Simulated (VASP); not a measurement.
The cell holds one Li (bcc) (100) slab, with vacuum along c, ions free to move until forces fall under 0.03 eV/Å, no reconstruction beyond this cell, dipole correction on.

Consider the following.

```xyz
6
Lattice="3.4291 0.0000 0.0000 0.0000 3.4291 0.0000 0.0000 0.0000 25.0256" Properties=species:S:1:pos:R:3 pbc="T T T"
Li     1.7146     0.0000     7.9698
Li     0.0000     1.7146     9.8164
Li     1.7146     3.4291    11.6335
Li     0.0000     1.7146    13.3920
Li     1.7146     3.4291    15.2092
Li     0.0000     1.7146    17.0558
```

These are PBE GGA, VASP's PBE PAW potentials (set 64) (plane waves; VASP) values and carry that method's errors. Settings: 450 eV cut-off, 8×8×1 Γ-centred mesh, first-order Methfessel-Paxton smearing of 0.10 eV, potentials Li_sv.

Slab and bulk use different k-meshes, so the surface energy is good to a few per cent at best.

* **surface energy**: 0.44 J/m²
* **work function**: 3.07 eV
* **band gap (on the k-mesh)**: none (metal, semimetal or under 0.01 eV)

The cell is a thin slab with vacuum, built from Li (bcc): (100) face.
